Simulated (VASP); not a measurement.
Given:

```
WSi2
1.0
   -1.59957     1.61830     3.99223
    1.59957    -1.61830     3.99223
    1.59957     1.61830    -3.99223
Si W
2 1
Cartesian
  0.00000   0.00000   5.30966
  0.00000   0.00000   2.67479
  0.09736   0.00000   0.00000
```

Method: PBE GGA, VASP's PBE PAW potentials (set 64) (plane waves; VASP 6.6.1). Run with 400 eV cut-off, 12×12×12 Γ-centred mesh, first-order Methfessel-Paxton smearing of 0.10 eV, potentials Si W_sv.

### Question
Which forces act on the atoms, in eV/Å?

### Answer

| atom | Fx | Fy | Fz |
|---|---|---|---|
| Si1 | 0.495 | 0.000 | 0.109 |
| Si2 | 0.495 | 0.000 | -0.109 |
| W3 | -0.989 | 0.000 | 0.000 |

### Question
Give the stress tensor in GPa (positive for a compressed cell).

### Answer

```
 2.85   0.00   0.00
 0.00  -0.21   0.00
 0.00   0.00  -6.05
```
The pressure is its mean diagonal, -1.13 GPa.

The compound is WSi2 in the MoSi2 type structure. The cell was not relaxed at this level.
